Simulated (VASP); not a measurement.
# A VASP study of SnTe (optB86b-vdW): structure first, properties next

Wanted: the relaxed cell of SnTe and its properties. The steps: relaxing cell and atoms (optB86b-vdW), second relaxation, density, ELF and potential (optB86b-vdW), band structure (optB86b-vdW), total and projected DOS (optB86b-vdW), zone-centre phonons (optB86b-vdW), core levels (optB86b-vdW) and bands along the symmetry lines (optB86b-vdW + SOC). Left out of this account: 1 further run (bands with optB86b-vdW: it shows nothing beyond the runs told). The start is a cell from a database of measured crystal structures.

Calculated with VASP 6.6.1; optB86b-vdW; plane waves and PAW (Sn_d, Te), in the first sound run; inputs show where later runs differ.

### Step 1. The starting structure

Before any relaxation, the start is as follows. Symmetry: Fm-3m, No. 225, cubic system. The conventional cell has a = 6.313 Å, b = 6.313 Å, c = 6.313 Å, α = 90.00°, β = 90.00°, γ = 90.00°. Nearest to Sn lie 6 Te at 3.16 Å. Te has 6 Sn at 3.16 Å nearest. Farther neighbours and most contacts between anions are not listed.

Structure file:

```cif
data_structure
_symmetry_space_group_name_H-M 'Fm-3m'
_symmetry_Int_Tables_number 225
_cell_length_a 6.3130
_cell_length_b 6.3130
_cell_length_c 6.3130
_cell_angle_alpha 90.000
_cell_angle_beta 90.000
_cell_angle_gamma 90.000
_cell_volume 251.60
loop_
_atom_site_label
_atom_site_type_symbol
_atom_site_symmetry_multiplicity
_atom_site_Wyckoff_symbol
_atom_site_fract_x
_atom_site_fract_y
_atom_site_fract_z
_atom_site_occupancy
Sn1 Sn 4 a 0.00000 0.00000 0.00000 1
Te1 Te 4 b 0.50000 0.00000 0.00000 1
```

### Step 2. Relaxing cell and atoms (optB86b-vdW)

The start need not lie at this functional's minimum. ISIF = 3 frees volume, shape and positions, and EDIFFG sets the threshold on forces and stress at which the search stops. optB86b-vdW pairs nonlocal correlation with a less repulsive exchange of B86b form. LUSE_VDW switches on a nonlocal correlation term for dispersion.

The input, INCAR:

```
SYSTEM = SnTe
PREC = Accurate
ENCUT = 400
EDIFF = 1E-06
NELM = 100
ISMEAR = 0
SIGMA = 0.05
LREAL = .FALSE.
ALGO = Normal
GGA = MK
AGGAC = 0
LUSE_VDW = .TRUE.
PARAM1 = 0.1234
PARAM2 = 1
LASPH = .TRUE.
NBANDS = 16
LORBIT = 11
LWAVE = .FALSE.
LCHARG = .FALSE.
KPAR = 2
IBRION = 2
NSW = 60
ISIF = 3
EDIFFG = -0.01
```

The input, POSCAR:

```
SnTe
1.0
    0.0000000000      3.1565000000      3.1565000000
    3.1565000000      0.0000000000      3.1565000000
    3.1565000000      3.1565000000      0.0000000000
Sn Te
1 1
Direct
    0.0000000000      0.0000000000      0.0000000000
    0.5000000000      0.5000000000      0.5000000000
```

The input, KPOINTS:

```
Automatic mesh
0
Gamma
5 5 5
0 0 0
```

Potentials, in the order of the species: Sn_d and Te (PBE family, release 64).

On the command line:

```sh
$ mpirun -np 2 vasp_std
```

Output:

```text
[banner, memory and clock lines left out]
running    2 mpi-ranks, on    1 nodes
 distrk:  each k-point on    1 cores,    2 groups
 distr:  one band on    1 cores,    1 groups

 POSCAR found type information on POSCAR SnTe
 POSCAR found :  2 types and       2 ions
|                                                                             |
|               ----> ADVICE to this user running VASP <----                  |
|                                                                             |
|     You have switched on vdW-DFT.                                           |
|     This routine was written and supplied by Jiri Klimes. We recommend      |
|     that you carefully read and cite the following publications:            |
|       J. Klimes, D.R. Bowler, A. Michelides                                 |
|          J. Phys.: Cond Matt. 22 022201 (2010)                              |
|       J. Klimes, D.R. Bowler, A. Michelides                                 |
|          Phys. Rev. B. 83, 195131 (2011)                                    |
|     and references therein.                                                 |
|                                                                             |

|                                                                             |
|               ----> ADVICE to this user running VASP <----                  |
|                                                                             |
|     You enforced a specific xc type in the INCAR file but a different       |
|     [... a line on the potential file left out ...]
|     I HOPE YOU KNOW WHAT YOU ARE DOING!                                     |
|                                                                             |

 LDA part: xc-table for (Slater+PW92), standard interpolation
 POSCAR, INCAR and KPOINTS ok, starting setup
 FFT: planning ... GRIDC
 FFT: planning ... GRID_SOFT
 FFT: planning ... GRID
 WAVECAR not read
 entering main loop
       N       E                     dE             d eps       ncg     rms          rms(c)
DAV:   1     0.118121183262E+03    0.11812E+03   -0.85622E+03   336   0.122E+03
DAV:   2     0.653480159173E+01   -0.11159E+03   -0.10855E+03   336   0.303E+02
DAV:   3    -0.243799972041E+01   -0.89728E+01   -0.89517E+01   400   0.831E+01
DAV:   4    -0.267349659134E+01   -0.23550E+00   -0.23543E+00   392   0.144E+01
DAV:   5    -0.268167294436E+01   -0.81764E-02   -0.81762E-02   432   0.237E+00    0.488E+00
DAV:   6    -0.262745669413E+01    0.54216E-01   -0.14277E-01   424   0.252E+00    0.308E+00
DAV:   7    -0.262985645897E+01   -0.23998E-02   -0.52462E-02   376   0.117E+00    0.822E-01
DAV:   8    -0.263011504813E+01   -0.25859E-03   -0.71253E-03   408   0.679E-01    0.169E-01
DAV:   9    -0.263025314865E+01   -0.13810E-03   -0.56323E-04   432   0.219E-01    0.325E-02
DAV:  10    -0.263025694222E+01   -0.37936E-05   -0.74744E-05   408   0.727E-02    0.183E-02
DAV:  11    -0.263026347171E+01   -0.65295E-05   -0.31758E-05   368   0.445E-02    0.241E-02
DAV:  12    -0.263026341156E+01    0.60152E-07   -0.17019E-06   352   0.897E-03
   1 F= -.26302634E+01 E0= -.26302634E+01  d E =-.263026E+01
 curvature:   0.00 expect dE= 0.000E+00 dE for cont linesearch  0.000E+00
 trial: gam= 0.00000 g(F)=  0.240E-62 g(S)=  0.909E-02 ort = 0.000E+00 (trialstep = 0.100E+01)
 search vector abs. value=  0.909E-02
 bond charge predicted
       N       E                     dE             d eps       ncg     rms          rms(c)
DAV:   1    -0.274175323197E+01   -0.11149E+00   -0.23806E+00   400   0.232E+01    0.188E+00
DAV:   2    -0.265577615365E+01    0.85977E-01   -0.14084E-01   400   0.558E+00    0.801E-01
DAV:   3    -0.263471584366E+01    0.21060E-01   -0.61465E-02   408   0.343E+00    0.167E-01
DAV:   4    -0.263414178466E+01    0.57406E-03   -0.16524E-03   336   0.361E-01    0.174E-01
DAV:   5    -0.263378958358E+01    0.35220E-03   -0.28787E-04   432   0.122E-01    0.351E-02
DAV:   6    -0.263378266454E+01    0.69190E-05   -0.33131E-05   400   0.875E-02    0.971E-03
DAV:   7    -0.263378228820E+01    0.37634E-06   -0.10706E-06   248   0.914E-03
   2 F= -.26337823E+01 E0= -.26337823E+01  d E =-.351888E-02
 trial-energy change:   -0.003519  1 .order   -0.003445   -0.009094    0.002204
 step:   0.8109(harm=  0.8049)  dis= 0.00000  next Energy=    -2.633990 (dE=-0.373E-02)
 bond charge predicted
       N       E                     dE             d eps       ncg     rms          rms(c)
DAV:   1    -0.263787469298E+01   -0.40920E-02   -0.82495E-02   400   0.415E+00    0.357E-01
DAV:   2    -0.263477062081E+01    0.31041E-02   -0.51429E-03   408   0.108E+00    0.151E-01
DAV:   3    -0.263403247910E+01    0.73814E-03   -0.21324E-03   408   0.643E-01    0.323E-02
DAV:   4    -0.263401483351E+01    0.17646E-04   -0.57394E-05   352   0.673E-02    0.324E-02
DAV:   5    -0.263400578466E+01    0.90489E-05   -0.99347E-06   448   0.222E-02    0.672E-03
DAV:   6    -0.263400565848E+01    0.12617E-06   -0.10270E-06   200   0.159E-02
   3 F= -.26340057E+01 E0= -.26340057E+01  d E =-.374225E-02
 curvature:  -0.40 expect dE=-0.641E-06 dE for cont linesearch -0.641E-06
 trial: gam= 0.00000 g(F)=  0.187E-61 g(S)=  0.159E-05 ort =-0.120E-03 (trialstep = 0.962E+00)
 search vector abs. value=  0.159E-05
 reached required accuracy - stopping structural energy minimisation
```

It took 53 s on 2 MPI ranks of Intel Xeon 6975P-C (Granite Rapids), shared host; peak memory 0.68 GiB; 1.7 min of CPU time.

Lines that name or quote the potential files are left out of all logs, and their timing lines are given in words.

Parts of OUTCAR (step 2):

```text
ion  position               nearest neighbor table
   1  0.000  0.000  0.000-   2 3.16   2 3.16   2 3.16   2 3.16   2 3.16   2 3.16
   2  0.500  0.500  0.500-   1 3.16   1 3.16   1 3.16   1 3.16   1 3.16   1 3.16

  LATTYP: Found a face centered cubic cell.
 ALAT       =     6.3130000000

 Subroutine GETGRP returns: Found 48 space group operations
 (whereof 48 operations were pure point group operations)

The static configuration has the point symmetry O_h .

 Found     10 irreducible k-points:

   k-points           NKPTS =     10   k-points in BZ     NKDIM =     10   number of bands    NBANDS=     16

   dimension x,y,z NGX =    30 NGY =   30 NGZ =   30
   dimension x,y,z NGXF=    60 NGYF=   60 NGZF=   60

   ENCUT  =  400.0 eV  29.40 Ry    5.42 a.u.   7.28  7.28  7.28*2*pi/ulx,y,z

   NELECT =      20.0000    total number of electrons

 k-points in reciprocal lattice and weights: Automatic mesh
   0.00000000  0.00000000  0.00000000       0.008
   0.20000000  0.00000000  0.00000000       0.064
   0.40000000  0.00000000  0.00000000       0.064
   0.20000000  0.20000000  0.00000000       0.048
   0.40000000  0.20000000  0.00000000       0.192
  -0.40000000  0.20000000  0.00000000       0.192
  -0.20000000  0.20000000  0.00000000       0.096
   0.40000000  0.40000000  0.00000000       0.048
  -0.40000000  0.40000000  0.00000000       0.096
  -0.40000000  0.40000000  0.20000000       0.192

 average (electrostatic) potential at core
       1-100.8757       2 -88.0881

 E-fermi :   6.4337

 k-point     1 :       0.0000    0.0000    0.0000
  band No.  band energies     occupation
    ...
      6      -6.0803      2.00000
      7       1.6798      2.00000
      8       4.4726      2.00000
      9       4.4726      2.00000
     10       4.4726      2.00000
     11       9.7859      0.00000
     12       9.7859      0.00000
     13       9.7859      0.00000
     14      11.3889      0.00000
     15      11.3889      0.00000
    ...

 k-point     2 :       0.2000    0.0000    0.0000
  band No.  band energies     occupation
    ...
      6      -5.7650      2.00000
      7       0.3573      2.00000
      8       4.5393      2.00000
      9       4.5393      2.00000
     10       5.3043      2.00000
     11       8.5150      0.00000
     12       8.5150      0.00000
     13       8.5460      0.00000
     14      11.4797      0.00000
     15      12.1599      0.00000
    ...

 k-point     3 :       0.4000    0.0000    0.0000
  band No.  band energies     occupation
    ...
      6      -5.0438      2.00000
      7      -1.3746      2.00000
      8       4.7521      2.00000
      9       4.7521      2.00000
     10       6.1458      2.00000
     11       7.0807      0.00000
     12       7.1501      0.00000
     13       7.1501      0.00000
     14      13.2246      0.00000
     15      14.2369      0.00000
    ...

Total vdW correction in eV:      3.6933728

  Total       -0.0046936     -0.0046936     -0.0046936     -0.0000000      0.0000000      0.0000000
  in kB       -0.1171020     -0.1171020     -0.1171020     -0.0000000      0.0000000      0.0000000
  external PRESSURE =      -0.1171020 kB  Pullay stress =       0.0000000 kB

  energy-cutoff  :      400.00
  volume of cell :       64.22
      direct lattice vectors                 reciprocal lattice vectors
     0.000000000  3.178388061  3.178388061    -0.157312446  0.157312446  0.157312446
     3.178388061  0.000000000  3.178388061     0.157312446 -0.157312446  0.157312446
     3.178388061  3.178388061  0.000000000     0.157312446  0.157312446 -0.157312446

 POSITION                                       TOTAL-FORCE (eV/Angst)
 -----------------------------------------------------------------------------------
      0.00000      0.00000      0.00000        -0.000000     -0.000000      0.000000
      3.17839      3.17839      3.17839         0.000000      0.000000     -0.000000
 -----------------------------------------------------------------------------------
    total drift:                               -0.000000      0.000000      0.000000

  FREE ENERGIE OF THE ION-ELECTRON SYSTEM (eV)
  ---------------------------------------------------
  free  energy   TOTEN  =        -2.6340056585 eV

  energy  without entropy=       -2.6340056585  energy(sigma->0) =       -2.63400566

Total vdW correction in eV:      3.6934098

 reached required accuracy - stopping structural energy minimisation

 total charge
# of ion       s       p       d       tot
------------------------------------------
    1        1.367   0.724   9.981  12.072
    2        1.388   1.959   0.027   3.373
--------------------------------------------------
tot          2.755   2.683  10.008  15.446

[... 3 further parts left out ...]
```

CONTCAR:

```
SnTe
   1.00000000000000
     0.0000000000000000    3.1783880613565962    3.1783880613565962
     3.1783880613565962    0.0000000000000000    3.1783880613565962
     3.1783880613565962    3.1783880613565962    0.0000000000000000
  Sn              Te
     1     1
Direct
     0.0000000000000000    0.0000000000000000    0.0000000000000000
     0.5000000000000000    0.5000000000000000    0.5000000000000000
```

This mesh shows a gap, but another run on the same cell finds none, so it misses the points where the bands meet. The PAW data sets were made with PBE, which is usual practice but a small mismatch for other functionals. The run keeps the 48 symmetry operations of its start, so it cannot find a distortion of lower symmetry.

Step by step:

```csv
step,energy less that of the first step (eV),largest force (eV/Å),pressure (GPa),volume (Å³)
1,0.0000,0.0000,0.90,62.90
2,-0.0035,0.0000,-0.21,64.53
3,-0.0037,0.0000,-0.01,64.22
```

```csv
"conventional cell, symmetrised",before,after,change
a (Å),6.313,6.357,+0.7 %
b (Å),6.313,6.357,+0.7 %
c (Å),6.313,6.357,+0.7 %
volume (Å³/atom),31.45,32.11,+2.1 %
```

The relaxed structure:

```cif
data_structure
_symmetry_space_group_name_H-M 'P 1'
_symmetry_Int_Tables_number 1
_cell_length_a 4.4949
_cell_length_b 4.4949
_cell_length_c 4.4949
_cell_angle_alpha 60.000
_cell_angle_beta 60.000
_cell_angle_gamma 60.000
_cell_volume 64.22
loop_
_atom_site_label
_atom_site_type_symbol
_atom_site_fract_x
_atom_site_fract_y
_atom_site_fract_z
_atom_site_occupancy
Sn1 Sn 0.00000 0.00000 0.00000 1
Te2 Te 0.50000 0.50000 0.50000 1
```

This step gave:

```
electrons                       : 20
bands                           : 16
irreducible k-points            : 10
symmetry operations             : 48
free energy (TOTEN)             : -2.634 eV
Fermi energy                    : 6.434 eV
pressure                        : -0.01171 GPa
SCF cycles over all ionic steps : 25
```

It ends with forces that vanish by symmetry and a pressure of -0.01 GPa. The volume lies +2.1 % from that of the database's start.

### Step 3. Second relaxation

A relaxation keeps the plane waves of the cell it began with, so it is repeated from the new cell, on a basis made for it.

INCAR is that of step 2.

The input, POSCAR:

```
SnTe
1.0
    0.0000000000      3.1783880614      3.1783880614
    3.1783880614      0.0000000000      3.1783880614
    3.1783880614      3.1783880614      0.0000000000
Sn Te
1 1
Direct
    0.0000000000      0.0000000000      0.0000000000
    0.5000000000      0.5000000000      0.5000000000
```

KPOINTS is that of step 2.

On the command line:

```sh
$ mpirun -np 2 vasp_std
```

Output:

```text
[banner, memory and clock lines left out]
running    2 mpi-ranks, on    1 nodes
 distrk:  each k-point on    1 cores,    2 groups
 distr:  one band on    1 cores,    1 groups

 POSCAR found type information on POSCAR SnTe
 POSCAR found :  2 types and       2 ions
 [... a notice as in an earlier step ...]

 [... a notice as in an earlier step ...]

 LDA part: xc-table for (Slater+PW92), standard interpolation
 POSCAR, INCAR and KPOINTS ok, starting setup
 FFT: planning ... GRIDC
 FFT: planning ... GRID_SOFT
 FFT: planning ... GRID
 WAVECAR not read
 entering main loop
       N       E                     dE             d eps       ncg     rms          rms(c)
DAV:   1     0.120377250037E+03    0.12038E+03   -0.84649E+03   320   0.119E+03
DAV:   2     0.733490510900E+01   -0.11304E+03   -0.10980E+03   360   0.317E+02
DAV:   3    -0.240934420106E+01   -0.97442E+01   -0.97239E+01   416   0.844E+01
DAV:   4    -0.268018947502E+01   -0.27085E+00   -0.27082E+00   368   0.156E+01
DAV:   5    -0.269207994026E+01   -0.11890E-01   -0.11890E-01   480   0.295E+00    0.461E+00
DAV:   6    -0.263127654324E+01    0.60803E-01   -0.15987E-01   400   0.265E+00    0.292E+00
DAV:   7    -0.263365061647E+01   -0.23741E-02   -0.53434E-02   368   0.111E+00    0.845E-01
DAV:   8    -0.263419910342E+01   -0.54849E-03   -0.68773E-03   392   0.664E-01    0.171E-01
DAV:   9    -0.263435877649E+01   -0.15967E-03   -0.62873E-04   432   0.221E-01    0.285E-02
DAV:  10    -0.263435861407E+01    0.16242E-06   -0.80387E-05   384   0.717E-02    0.226E-02
DAV:  11    -0.263436612314E+01   -0.75091E-05   -0.41250E-05   376   0.489E-02    0.302E-02
DAV:  12    -0.263436600886E+01    0.11428E-06   -0.27263E-06   360   0.100E-02
   1 F= -.26343660E+01 E0= -.26343660E+01  d E =-.263437E+01
 curvature:   0.00 expect dE= 0.000E+00 dE for cont linesearch  0.000E+00
 trial: gam= 0.00000 g(F)=  0.586E-62 g(S)=  0.985E-05 ort = 0.000E+00 (trialstep = 0.100E+01)
 search vector abs. value=  0.985E-05
 reached required accuracy - stopping structural energy minimisation
```

Run time: 22 s. Hardware: 2 MPI ranks; peak memory 0.67 GiB.

From OUTCAR (step 3):

```text
  LATTYP: Found a face centered cubic cell.
 ALAT       =     6.3567761228

The static configuration has the point symmetry O_h .

 Found     10 irreducible k-points:

   ENCUT  =  400.0 eV  29.40 Ry    5.42 a.u.   7.33  7.33  7.33*2*pi/ulx,y,z

   NELECT =      20.0000    total number of electrons

 E-fermi :   6.4348

 k-point     1 :       0.0000    0.0000    0.0000
  band No.  band energies     occupation
    ...
      6      -6.0807      2.00000
      7       1.6798      2.00000
      8       4.4723      2.00000
      9       4.4723      2.00000
     10       4.4723      2.00000
     11       9.7860      0.00000
     12       9.7860      0.00000
     13       9.7860      0.00000
     14      11.3889      0.00000
     15      11.3889      0.00000
    ...

 k-point     2 :       0.2000    0.0000    0.0000
  band No.  band energies     occupation
    ...
      6      -5.7654      2.00000
      7       0.3572      2.00000
      8       4.5390      2.00000
      9       4.5390      2.00000
     10       5.3041      2.00000
     11       8.5151      0.00000
     12       8.5151      0.00000
     13       8.5459      0.00000
     14      11.4795      0.00000
     15      12.1599      0.00000
    ...

Total vdW correction in eV:      3.6934225

  Total       -0.0116662     -0.0116662     -0.0116662      0.0000000     -0.0000000     -0.0000000
  in kB       -0.2910639     -0.2910639     -0.2910639      0.0000000     -0.0000000     -0.0000000
  external PRESSURE =      -0.2910639 kB  Pullay stress =       0.0000000 kB

 POSITION                                       TOTAL-FORCE (eV/Angst)
 -----------------------------------------------------------------------------------
      0.00000      0.00000      0.00000         0.000000      0.000000     -0.000000
      3.17839      3.17839      3.17839         0.000000     -0.000000      0.000000
 -----------------------------------------------------------------------------------
    total drift:                               -0.000000      0.000000      0.000000

  FREE ENERGIE OF THE ION-ELECTRON SYSTEM (eV)
  ---------------------------------------------------
  free  energy   TOTEN  =        -2.6343660089 eV

  energy  without entropy=       -2.6343660089  energy(sigma->0) =       -2.63436601

Total vdW correction in eV:      3.6933986

[... 7 parts as in an earlier step ...]

[... 6 further parts left out ...]
```

CONTCAR:

```
SnTe
   1.00000000000000
     0.0000000000000000    3.1783880614000002    3.1783880614000002
     3.1783880614000002    0.0000000000000000    3.1783880614000002
     3.1783880614000002    3.1783880614000002    0.0000000000000000
  Sn              Te
     1     1
Direct
     0.0000000000000000    0.0000000000000000    0.0000000000000000
     0.5000000000000000    0.5000000000000000    0.5000000000000000
```

Little changed from the start: no atom moved by 0.005 Å and no cell edge by 0.1 %.

This step gave:

* Fermi energy: 6.435 eV
* pressure: -0.02911 GPa
* SCF cycles over all ionic steps: 12

It ends with forces that vanish by symmetry and a pressure of -0.03 GPa. The volume moved by under 0.01 %: the run met its threshold at the first step.

(Part 1 of 4 ends here.)

[Lines on the potential files, build, host, timing and source positions are cut from VASP's logs without a mark.]

[Logs are printed without paths, hosts, clocks, repeated set-up lines and the standing remarks that a program may print on its own settings, such as how far it seeks lower states.]

[Hosts, paths, dates, database ids (printed as entryN), source tags and the programs' standing remarks are cut or masked in the printed files.]

[A measured line is paired with the nearest computed mode of its activity, which favours agreement.]

[In band tables of VASP the shares of atoms and orbitals are scaled to a sum of 1 inside the atoms' spheres.]
